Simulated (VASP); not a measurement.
The system is TiSn.

```
Ti Sn
1.0
    -2.21762    2.21762    2.12015
     2.21762   -2.21762    2.12015
     2.21762    2.21762   -2.12015
Ti Sn
1 1
Direct
  0.50000 0.50000 0.00000
  0.00000 0.00000 0.00000
```

The cell was built by a generator and needn't be a form met in nature.

```yaml
Program: VASP 6.6.1
Task: relaxation of cell and atoms
Functional: PBE
Potentials_or_basis: VASP PAW PBE potentials, release 64 (Ti_sv, Sn_d)
Cutoff: 520 eV
k_mesh: 7 × 7 × 7
Occupations: gaussian, width 0.15 eV
Spin: no spin polarisation
```

At the start: pressure 47.8 GPa; volume 20.85 Å³/atom.

How do energy, volume and symmetry change on relaxing?

Over 17 steps the energy falls by 2515.3 meV/atom and the volume is 21.82 Å³/atom (+4.6 %); space group Fm-3m (No. 225, to 0.05 Å).

Step by step:
```tsv
step	energy change (eV)	largest force (eV/Å)	pressure (GPa)	volume (Å³)
1	0.0000	0.0000	47.78	41.71
2	-0.5519	0.0000	-31.35	71.52
3	-4.3240	0.0000	-12.68	57.57
4	-4.4304	0.0000	-12.52	56.35
5	-4.5635	0.0000	-3.73	49.39
6	-4.6506	0.0000	-9.89	53.16
7	-4.6765	0.0000	-7.65	50.94
8	-4.6876	0.0000	-8.10	51.67
9	-4.6871	0.0000	-8.07	51.48
10	-5.0234	0.0000	0.96	43.97
11	-5.0243	0.0000	-0.11	43.88
12	-5.0298	0.0000	-0.42	44.20
13	-5.0296	0.0000	-0.94	44.34
14	-5.0300	0.0000	-1.10	44.26
15	-5.0301	0.0000	-0.88	44.23
16	-5.0300	0.0000	-0.79	44.21
17	-5.0307	0.0000	0.25	43.65
```

Final structure:
```xyz
2
Lattice="-1.9784 1.9784 2.7878 1.9784 -1.9784 2.7878 1.9784 1.9784 -2.7878" Properties=species:S:1:pos:R:3 pbc="T T T"
Ti    0.0000    0.0000    2.7878
Sn   -1.9784    1.9784    2.7878
```

Run time: the PBE cell relaxation behind this (2 atoms in its input) needed 3.3 min (wall time) on one MPI rank of Intel Xeon Platinum 8488C (Sapphire Rapids). The command was `mpirun -np 1 vasp_std > vasp.out`. The host was shared, so the time is rough.
